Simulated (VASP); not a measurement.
# YZn (Pm-3m) in VASP: single point with r2SCAN

Aim: the single point of YZn with r2SCAN.

Program: VASP 6.6.1. These are calculated values, not measurements. Logs are shortened: lines on timing, memory, paths and dates and some standing lists are left out, and cuts for length are marked.

### Step 1. The cell of the first run

The structure is cubic, space group Pm-3m (No. 221). Conventional cell: a = 3.472 Å, b = 3.472 Å, c = 3.472 Å, α = 90.00°, β = 90.00°, γ = 90.00°. Within 4.0 Å of Y (site symmetry m-3m) lie 8 Zn at 3.01 Å and 6 Y at 3.47 Å. Within 4.0 Å of Zn (site symmetry m-3m) lie 8 Y at 3.01 Å and 6 Zn at 3.47 Å.

### Step 2. Single point, r2SCAN

File POSCAR:

```
YZn
1.0
    3.4720590000      0.0000000000      0.0000000000
    0.0000000000      3.4720590000      0.0000000000
    0.0000000000      0.0000000000      3.4720590000
Y Zn
1 1
Direct
    0.5000000000      0.5000000000      0.5000000000
    0.0000000000      0.0000000000      0.0000000000
```

File INCAR.step1:

```
  PREC = Accurate
  ENCUT = 550
  ISMEAR = -1
  SIGMA = 0.1
  LREAL = False
  LASPH = True
  NELM = 120
  NBANDS = 18
  GGA = PE
  ALGO = Normal
  EDIFF = 1E-5
  LWAVE = True
  LCHARG = False
  GGA_COMPAT = False
```

File INCAR.step2:

```
  PREC = Accurate
  ENCUT = 550
  EDIFF = 1E-6
  ISMEAR = -1
  SIGMA = 0.1
  LREAL = False
  LASPH = True
  NELM = 120
  ALGO = Normal
  ISIF = 2
  LWAVE = False
  LCHARG = True
  METAGGA = R2SCAN
  LMIXTAU = True
  LELF = True
  LVHAR = True
  NBANDS = 18
  ISTART = 1
  GGA_COMPAT = False
```

File KPOINTS:

```
Automatic mesh
0
Gamma
  10 10 10
```

Potentials or basis: VASP PAW PBE potentials, release 64 (Y_sv, Zn).

Run with:

```sh
$ cat potpaw_PBE.64/Y_sv/POTCAR potpaw_PBE.64/Zn/POTCAR > POTCAR
$ cp INCAR.step1 INCAR
$ mpirun -np 1 vasp_std > vasp.out
$ cp INCAR.step2 INCAR
$ mpirun -np 1 vasp_std > vasp.out
```

OUTCAR:

```text
PREC = Accurate
   ENCUT = 550
   EDIFF = 1E-6
   ISMEAR = -1
   LREAL = False
   LASPH = True
   NELM = 120
   ISIF = 2
   METAGGA = R2SCAN
   ISTART = 1

 ion  position               nearest neighbor table
   1  0.500  0.500  0.500-   2 3.01   2 3.01   2 3.01   2 3.01   2 3.01   2 3.01   2 3.01   2 3.01

   2  0.000  0.000  0.000-   1 3.01   1 3.01   1 3.01   1 3.01   1 3.01   1 3.01   1 3.01   1 3.01

  LATTYP: Found a simple cubic cell.
 ALAT       =     3.4720590000

  Lattice vectors:

 A1 = (   3.4720590000,   0.0000000000,   0.0000000000)
 A2 = (   0.0000000000,   3.4720590000,   0.0000000000)
 A3 = (   0.0000000000,   0.0000000000,   3.4720590000)

Analysis of symmetry for initial positions (statically):
=====================================================================
 Subroutine PRICEL returns:
 Original cell was already a primitive cell.

 Routine SETGRP: Setting up the symmetry group for a
 simple cubic supercell.

 Subroutine GETGRP returns: Found 48 space group operations
 (whereof 48 operations were pure point group operations)
 out of a pool of 48 trial point group operations.

The static configuration has the point symmetry O_h .

Analysis of symmetry for dynamics (positions and initial velocities):
=====================================================================
 Subroutine PRICEL returns:
 Original cell was already a primitive cell.

 Routine SETGRP: Setting up the symmetry group for a
 simple cubic supercell.

 Subroutine GETGRP returns: Found 48 space group operations
 (whereof 48 operations were pure point group operations)
 out of a pool of 48 trial point group operations.

The dynamic configuration has the point symmetry O_h .

 Subroutine INISYM returns: Found 48 space group operations
 (whereof 48 operations are pure point group operations),
 and found     1 'primitive' translations

----------------------------------------------------------------------------------------

                                     Primitive cell

  volume of cell :      41.8563

  direct lattice vectors                    reciprocal lattice vectors
     3.472059000  0.000000000  0.000000000     0.288013539  0.000000000  0.000000000
     0.000000000  3.472059000  0.000000000     0.000000000  0.288013539  0.000000000
     0.000000000  0.000000000  3.472059000     0.000000000  0.000000000  0.288013539

  length of vectors
     3.472059000  3.472059000  3.472059000     0.288013539  0.288013539  0.288013539

  position of ions in fractional coordinates (direct lattice)
     0.500000000  0.500000000  0.500000000
     0.000000000  0.000000000  0.000000000

  ion indices of the primitive-cell ions
   primitive index   ion index
                 1           1
                 2           2

----------------------------------------------------------------------------------------

 KPOINTS: Automatic mesh

Automatic generation of k-mesh.
 Grid dimensions read from file:
 generate k-points for:   10   10   10

 Generating k-lattice:

  Cartesian coordinates                     Fractional coordinates (reciprocal lattice)
     0.028801354  0.000000000  0.000000000     0.100000000  0.000000000  0.000000000
     0.000000000  0.028801354  0.000000000     0.000000000  0.100000000  0.000000000
     0.000000000  0.000000000  0.028801354     0.000000000  0.000000000  0.100000000

  Length of vectors
     0.028801354  0.028801354  0.028801354

  Shift w.r.t. Gamma in fractional coordinates (k-lattice)
     0.000000000  0.000000000  0.000000000

 Subroutine IBZKPT returns following result:
 ===========================================

 Found     56 irreducible k-points:

 Following reciprocal coordinates:
            Coordinates               Weight
  0.000000  0.000000  0.000000      1.000000
  0.100000  0.000000  0.000000      6.000000
  0.200000  0.000000  0.000000      6.000000
  0.300000  0.000000  0.000000      6.000000
  0.400000  0.000000  0.000000      6.000000
  0.500000  0.000000  0.000000      3.000000
[... 16 lines left out ...]
  0.200000  0.100000  0.100000     24.000000
  0.300000  0.100000  0.100000     24.000000
 [... further k-points ...]
   k-points           NKPTS =     56   k-points in BZ     NKDIM =     56   number of bands    NBANDS=     18
   number of dos      NEDOS =    301   number of ions     NIONS =      2
   total plane-waves  NPLWV =  21952
   dimension x,y,z NGX =    28 NGY =   28 NGZ =   28
   dimension x,y,z NGXF=    56 NGYF=   56 NGZF=   56
   ions per type =               1   1
   NGX,Y,Z   is equivalent  to a cutoff of  13.41, 13.41, 13.41 a.u.
   NGXF,Y,Z  is equivalent  to a cutoff of  26.81, 26.81, 26.81 a.u.
 SYSTEM =  unknown system
   PREC   = accura    normal or accurate (medium, high low for compatibility)
   ISTART =      1    job   : 0-new  1-cont  2-samecut
   ICHARG =      0    charge: 1-file 2-atom 10-const
   ISPIN  =      1    spin polarized calculation?
   LNONCOLLINEAR =      F non collinear calculations
   LSORBIT =      F    spin-orbit coupling
   LASPH  =      T    aspherical Exc in radial PAW
   ENCUT  =  550.0 eV  40.42 Ry    6.36 a.u.   6.64  6.64  6.64*2*pi/ulx,y,z
   NELM   =    120;   NELMIN=  2; NELMDL=  0     # of ELM steps
   EDIFF  = 0.1E-05   stopping-criterion for ELM
   LREAL  =      F    real-space projection
   EDIFFG = 0.1E-04   stopping-criterion for IOM
   NSW    =      0    number of steps for IOM
   IBRION =     -1    ionic relax: 0-MD 1-quasi-New 2-CG
   NFREE  =      0    steps in history (QN), initial steepest desc. (CG)
   ISIF   =      2    stress and relaxation
   ISYM   =      2    0-nonsym 1-usesym 2-fastsym
   POTIM  = 0.5000    time-step for ionic-motion
   TEBEG  =    0.0;   TEEND  =   0.0 temperature during run
   PSTRESS=    0.0 pullay stress
   NELECT =      23.0000    total number of electrons
   NUPDOWN=      -1.0000    fix difference up-down
   EMIN   =  10.00;   EMAX   =-10.00  energy-range for DOS
   EFERMI =   0.00;   METHOD = LEGACY
   ISMEAR =    -1;   SIGMA  =   0.10  broadening in eV -4-tet -1-fermi 0-gaus
   EFERMI_NEDOS =   21; number of points for ismear=-14 and -15
   IALGO  =     38    algorithm
   IMIX   =      4    mixing-type and parameters
     AMIX     =   0.40;   BMIX     =  1.00
     AMIX_MAG =   1.60;   BMIX_MAG =  1.00
  volume/ion in A,a.u.               =      20.93       141.23
  Fermi-wavevector in a.u.,A,eV,Ry     =   1.340902  2.533937 24.463520  1.798018
  Thomas-Fermi vector in A             =   2.469178
   LORBIT       =      0    0 simple, 1 ext, 2 COOP (PROOUT), +10 PAW based schemes
   METAGGA = R2SCAN    functional components
   LHFCALC =     F    Hartree Fock is set to
   AEXX    =    0.0000 exact exchange contribution
   IVDW    =     0    specifies the selected vdW correction
   LEPSILON=     F    determine dielectric tensor
   LRPA    =     F    only Hartree local field effects (RPA)
 non-spin polarized calculation
  energy-cutoff  :      550.00
  volume of cell :       41.86
 maximum number of plane-waves:      1248
 NGX is ok and might be reduce to    28
   NGX = 13   NGY = 13   NGZ = 13

 number of electron      23.0000010 magnetization

 Free energy of the ion-electron system (eV)
  ---------------------------------------------------
  ext. energy  EPLUGINS =         0.00000000
  ---------------------------------------------------
  free energy    TOTEN  =       -29.95707242 eV

  energy without entropy =      -29.89889799  energy(sigma->0) =      -29.92798520

 E-fermi :   3.6661     XC(G=0): -11.5761

 val. band max:        3.6602607829   @ k =   0.3000   0.2000   0.2000
 cond. band min:       3.6793101163   @ k =   0.2000   0.2000   0.2000
 fundamental gap:      0.0190493334
 Fermi energy:         3.6661154053

 k-point     1 :       0.0000    0.0000    0.0000
  band No.  band energies     occupation
      1     -40.4084      2.00000
      2     -19.5858      2.00000
      3     -19.5858      2.00000
      4     -19.5858      2.00000
      5      -4.0551      2.00000
      6      -3.8984      2.00000
[... 10 lines left out ...]
     17       8.8865      0.00000
     18       8.8865      0.00000

 k-point     2 :       0.1000    0.0000    0.0000
  band No.  band energies     occupation
      1     -40.4049      2.00000
      2     -19.6323      2.00000
      3     -19.5818      2.00000
      4     -19.5818      2.00000
      5      -3.8991      2.00000
      6      -3.8900      2.00000
[... 10 lines left out ...]
     17       9.9917      0.00000
     18       9.9917      0.00000

 k-point     3 :       0.2000    0.0000    0.0000
  band No.  band energies     occupation
      1     -40.3959      2.00000
      2     -19.7521      2.00000
      3     -19.5715      2.00000
      4     -19.5715      2.00000
      5      -3.8682      2.00000
      6      -3.8206      2.00000
[... 10 lines left out ...]
     17      11.2740      0.00000
     18      11.2740      0.00000

 k-point     4 :       0.3000    0.0000    0.0000
  band No.  band energies     occupation
      1     -40.3846      2.00000
      2     -19.8963      2.00000
      3     -19.5586      2.00000
      4     -19.5586      2.00000
      5      -3.8411      2.00000
      6      -3.7509      2.00000
[... 375 lines left out ...]
      4     -19.6196      2.00000
      5      -3.8506      2.00000
      6      -3.8506      2.00000
[... 10 lines left out ...]
     17       9.9726      0.00000
     18      10.4341      0.00000

 k-point    23 :       0.2000    0.1000    0.1000
  band No.  band energies     occupation
      1     -40.3891      2.00000
      2     -19.7421      2.00000
      3     -19.6150      2.00000
      4     -19.6087      2.00000
      5      -3.8333      2.00000
      6      -3.7926      2.00000
[... 10 lines left out ...]
     17      11.0903      0.00000
     18      11.2675      0.00000

 k-point    24 :       0.3000    0.1000    0.1000
  band No.  band energies     occupation
      1     -40.3779      2.00000
      2     -19.8835      2.00000
      3     -19.6005      2.00000
      4     -19.5952      2.00000
      5      -3.8119      2.00000
      6      -3.7282      2.00000
[... 10 lines left out ...]
     17      11.8289      0.00000
     18      12.4463      0.00000

 [... further k-points ...]

------------------------ aborting loop because EDIFF is reached ----------------------------------------

  FORCE on cell =-STRESS in cart. coord.  units (eV):
  Direction    XX          YY          ZZ          XY          YZ          ZX
  --------------------------------------------------------------------------------------
  -------------------------------------------------------------------------------------
  Total        1.6093074      1.6093074      1.6093074      0.0000000      0.0000000     -0.0000000
  in kB       61.6010751     61.6010751     61.6010751      0.0000000      0.0000000     -0.0000000
  external PRESSURE =      61.6010751 kB  Pullay stress =       0.0000000 kB

 VOLUME and BASIS-vectors are now :
 -----------------------------------------------------------------------------
  energy-cutoff  :      550.00
  volume of cell :       41.86
      direct lattice vectors                 reciprocal lattice vectors
     3.472059000  0.000000000  0.000000000     0.288013539  0.000000000  0.000000000
     0.000000000  3.472059000  0.000000000     0.000000000  0.288013539  0.000000000
     0.000000000  0.000000000  3.472059000     0.000000000  0.000000000  0.288013539

 POSITION                                       TOTAL-FORCE (eV/Angst)
 -----------------------------------------------------------------------------------
      1.73603      1.73603      1.73603         0.000000      0.000000      0.000000
      0.00000      0.00000      0.00000         0.000000      0.000000      0.000000
 -----------------------------------------------------------------------------------
    total drift:                               -0.000000      0.000000      0.000000

  FREE ENERGIE OF THE ION-ELECTRON SYSTEM (eV)
  ---------------------------------------------------
  free  energy   TOTEN  =       -29.9570724160 eV

  energy  without entropy=      -29.8988979927  energy(sigma->0) =      -29.92798520
```

Wall time 4 min (1 thread of Intel Xeon 8259CL, shared host); peak memory 0.22 GiB.

Results:

| Item | Value |
| --- | --- |
| Free energy | -29.9571 eV |
| Pressure | 6.2 GPa |
| Band gap on the k mesh | zero (an odd number of electrons rules out a gap without spin polarisation) |

Levels at points of the mesh, in eV from the Fermi level:
```tsv
k point	band 10	band 11	band 12	band 13	band 14	band 15
(0.00, 0.00, 0.00)	-7.29	0.04	0.04	4.95	4.95	4.95
(0.50, 0.00, 0.00)	-4.40	-3.67	0.58	1.62	1.62	5.10
(0.50, 0.50, 0.00)	-4.34	-0.27	-0.27	0.45	3.23	3.23
(0.50, 0.50, 0.50)	-2.28	-2.28	-2.28	-0.22	6.01	6.01
```

Caveat: the cell stands under pressure; the PAW data sets were made with another functional, which shifts forces and pressure a little.
